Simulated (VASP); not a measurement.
Level of theory: PBE0 hybrid, VASP's PBE PAW potentials (set 64) (plane waves; VASP).

A VASP calculation is set up with these files.

**KPOINTS**
```
Automatic mesh
0
Gamma
7 7 7
0 0 0
```

**POSCAR**
```
MgS
1
    0.0000000000     2.5486660000     2.5486660000
    2.5486660000     0.0000000000     2.5486660000
    2.5486660000     2.5486660000     0.0000000000
Mg S
1 1
Direct
  0.0000000000   0.0000000000   0.0000000000
  0.5000000000   0.5000000000   0.5000000000
```

### INCAR
```
SYSTEM = MgS
PREC = Accurate
ENCUT = 300
EDIFF = 1E-6
NELM = 100
ALGO = Normal
LREAL = .FALSE.
LASPH = .TRUE.
ISMEAR = 0
SIGMA = 0.01
GGA = PE
AEXX = 0.25
HFRCUT = -1
LHFCALC = .TRUE.
PRECFOCK = Fast
ISYM = 3
LWAVE = .FALSE.
LCHARG = .FALSE.
ISIF = 2
```

POTCAR, in this order: Mg S (PBE.64 set). Program: vasp_std.

Output

### OSZICAR
```
       N       E                     dE             d eps       ncg     rms          rms(c)
DAV:   1    -0.252211091717E+03   -0.25221E+03   -0.28980E+03   352   0.508E+02
DAV:   2    -0.273184473644E+03   -0.20973E+02   -0.19700E+02   456   0.894E+01
DAV:   3    -0.273715999031E+03   -0.53153E+00   -0.53153E+00   392   0.190E+01
DAV:   4    -0.273717448855E+03   -0.14498E-02   -0.14498E-02   512   0.109E+00
DAV:   5    -0.109106959483E+02    0.26281E+03   -0.17157E+00   368   0.113E+01    0.493E+00
DAV:   6    -0.104396963940E+02    0.47100E+00   -0.12032E+00   320   0.616E+00    0.431E+00
DAV:   7    -0.104177470563E+02    0.21949E-01   -0.35285E-01   344   0.329E+00    0.394E+00
DAV:   8    -0.104194478375E+02   -0.17008E-02   -0.34112E-02   416   0.107E+00    0.254E+00
DAV:   9    -0.104170025996E+02    0.24452E-02   -0.16039E-03   456   0.327E-01    0.144E+00
DAV:  10    -0.104157924066E+02    0.12102E-02   -0.65652E-04   424   0.220E-01    0.723E-01
DAV:  11    -0.104154056879E+02    0.38672E-03   -0.28001E-04   424   0.141E-01    0.342E-01
DAV:  12    -0.104152736036E+02    0.13208E-03   -0.74353E-05   456   0.797E-02    0.160E-01
DAV:  13    -0.104152249049E+02    0.48699E-04   -0.25303E-05   456   0.476E-02    0.766E-02
DAV:  14    -0.104152073408E+02    0.17564E-04   -0.10757E-05   440   0.301E-02    0.377E-02
DAV:  15    -0.104152011582E+02    0.61826E-05   -0.43603E-06   464   0.190E-02    0.204E-02
DAV:  16    -0.104151989693E+02    0.21889E-05   -0.16518E-06   384   0.118E-02    0.130E-02
DAV:  17    -0.104151981788E+02    0.79052E-06   -0.60991E-07   200   0.744E-03
   1 F= -.10415198E+02 E0= -.10415198E+02  d E =-.438371E-21
```

**OUTCAR**
```
------------------------ aborting loop because EDIFF is reached ----------------------------------------
  FORCE on cell =-STRESS in cart. coord.  units (eV):
  Direction    XX          YY          ZZ          XY          YZ          ZX
  --------------------------------------------------------------------------------------
  Total        0.9483262      0.9483262      0.9483262      0.0000000      0.0000000     -0.0000000
  in kB       45.8880432     45.8880432     45.8880432      0.0000000      0.0000000     -0.0000000
  external PRESSURE =      45.8880432 kB  Pullay stress =       0.0000000 kB
  volume of cell :       33.11
      direct lattice vectors                 reciprocal lattice vectors
     0.000000000  2.548666000  2.548666000    -0.196181061  0.196181061  0.196181061
     2.548666000  0.000000000  2.548666000     0.196181061 -0.196181061  0.196181061
     2.548666000  2.548666000  0.000000000     0.196181061  0.196181061 -0.196181061
 POSITION                                       TOTAL-FORCE (eV/Angst)
 -----------------------------------------------------------------------------------
      0.00000      0.00000      0.00000         0.000000      0.000000      0.000000
      2.54867      2.54867      2.54867         0.000000      0.000000      0.000000
 -----------------------------------------------------------------------------------
    total drift:                                0.000000      0.000000      0.000000
  FREE ENERGIE OF THE ION-ELECTRON SYSTEM (eV)
  ---------------------------------------------------
  free  energy   TOTEN  =       -10.4151981788 eV

  energy  without entropy=      -10.4151981788  energy(sigma->0) =      -10.41519818

  exchange ACFDT corr.  =         0.00000000  see jH, gK, PRB 81, 115126
```
(Selected blocks of OUTCAR.)

The structure is rock-salt MgS from a computed database's entry, with the cell rescaled; how it stands against other phases isn't given here. The cell was not relaxed at this level, so the pressure isn't that of the equilibrium crystal. It also holds a Pulay error from the 300 eV cutoff: the "Pullay stress" line only repeats the PSTRESS input, and its zero doesn't mean that this error is absent.
